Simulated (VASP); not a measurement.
**A VASP 6.6.1 single-point calculation on LuScO3**

INCAR

```
EDIFF = 1E-7
GGA = PE
LWAVE = .FALSE.
NSW = 0
LCHARG = .FALSE.
NBANDS = 27
NELM = 79
PREC = Accurate
LREAL = .FALSE.
NELMIN = 4
ISIF = 2
ENCUT = 520
ISMEAR = -1
IBRION = -1
SIGMA = 0.02
LASPH = .TRUE.
```

KPOINTS

```
KPOINTS created by Atomic Simulation Environment
0
Monkhorst-Pack
6 6 6
0 0 0
```

POSCAR

```
Lu Sc O
 1.0000000000000000
     3.9457690713000000    0.0000000000000000    0.0000000000000000
     0.0000000000000000    3.9655970566000001    0.0000000000000000
     0.0000000000000000    0.0000000000000000    3.9655970566000001
 Lu  Sc  O
   1   1   3
Cartesian
  0.0000000000000000  0.0000000000000000  0.0000000000000000
  1.9728845356499998  1.9827985283000000  1.9827985283000000
  1.9728845356499998  1.9827985283000000  0.0000000000000000
  1.9728845356499998  0.0000000000000000  1.9827985283000000
  0.0000000000000000  1.9827985283000000  1.9827985283000000
```

The recommended PBE PAW datasets give the neutral cell 38 valence electrons.

Command

```
mpirun -np 1 vasp_std
```

Task: How does this run end, and what does it give?

Result: It converged. Results: gap between bands v and c on the k mesh 3.04 eV; least direct gap on the k mesh 3.11 eV; pressure 4.5 GPa. Band v is the last that the valence electrons fill when counted band by band, and c is the next.

OSZICAR

```
N       E                     dE             d eps       ncg     rms          rms(c)
DAV:   1     0.396759036322E+03    0.39676E+03   -0.19010E+04  1476   0.164E+03
DAV:   2     0.701434665149E+00   -0.39606E+03   -0.38441E+03  1606   0.657E+02
DAV:   3    -0.473503836038E+02   -0.48052E+02   -0.47129E+02  1684   0.213E+02
DAV:   4    -0.491664352494E+02   -0.18161E+01   -0.18045E+01  1608   0.322E+01
DAV:   5    -0.492203221399E+02   -0.53887E-01   -0.53752E-01  1600   0.525E+00    0.254E+01
DAV:   6    -0.405908628294E+02    0.86295E+01   -0.42347E+01  1800   0.533E+01    0.148E+01
DAV:   7    -0.403110527178E+02    0.27981E+00   -0.19862E+00  1800   0.130E+01    0.101E+01
DAV:   8    -0.402086206196E+02    0.10243E+00   -0.61634E-01  1648   0.957E+00    0.182E+00
DAV:   9    -0.401929056486E+02    0.15715E-01   -0.64877E-02  1576   0.259E+00    0.779E-01
DAV:  10    -0.401936108852E+02   -0.70524E-03   -0.39765E-03  1536   0.645E-01    0.137E-01
DAV:  11    -0.401934653368E+02    0.14555E-03   -0.75543E-04  1576   0.309E-01    0.368E-02
DAV:  12    -0.401934784897E+02   -0.13153E-04   -0.47215E-05  1608   0.717E-02    0.984E-03
DAV:  13    -0.401934781087E+02    0.38100E-06   -0.47403E-06  1664   0.247E-02    0.346E-03
DAV:  14    -0.401934784925E+02   -0.38383E-06   -0.40991E-07  1274   0.770E-03    0.110E-03
DAV:  15    -0.401934784333E+02    0.59189E-07   -0.57642E-08   858   0.379E-03
   1 F= -.40193478E+02 E0= -.40193478E+02  d E =-.348754E-10
```

The shifted mesh misses Γ, so a band edge there is missed.

On sound settings PBE gives a gap of 2.29 eV on its mesh and a pressure of 4.5 GPa for the intended cell.

Timing: the VASP run behind this (5 atoms in its input) took 32 s (wall time) on one MPI rank of Intel Xeon Platinum 8488C. The host was shared with other jobs, which can slow a run.
